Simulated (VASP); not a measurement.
Input:

```
Na2S
1.0
    0.00000     2.91450     2.91450
    2.91450     0.00000     2.91450
    2.91450     2.91450     0.00000
Na S
2 1
Cartesian
  1.45725   1.45725   1.45725
  4.37175   4.37175   4.37175
  0.00000   0.00000   0.00000
```

All values below come from PBEsol GGA, VASP's PBE PAW potentials (set 64) (plane waves; VASP). Settings: 500 eV cut-off, 7×7×7 Γ-centred mesh, Gaussian smearing of 0.050 eV, potentials Na_pv S.

The starting cell is already compressed, with a pressure of about 20 GPa. Energy and stress use the plane-wave basis of the starting cell.

Question: The ions, cell shape and volume at an external pressure of 30.0 GPa are relaxed. Give the cell that the relaxation ends in.

Answer: 
```
Na2S
1.0
    0.00000     2.83568     2.83568
    2.83568     0.00000     2.83568
    2.83568     2.83568     0.00000
Na S
2 1
Direct
  0.25000   0.25000   0.25000
  0.75000   0.75000   0.75000
  0.00000   0.00000   0.00000
```
Space group Fm-3m (225), at a tolerance of 0.03 Å.

Question: How do energy and volume change from the first to the last step?

Answer: The energy (σ→0) changes by +200.2 meV/atom and the volume by -7.9 %, in 3 ionic steps.

The compound is Na2S in the antifluorite structure. This run relaxes it under an external pressure of 30 GPa, where antifluorite is no longer the stable phase: Na2S goes over to denser structures at lower pressures. Symmetry was kept, so distortions that lower it aren't found.
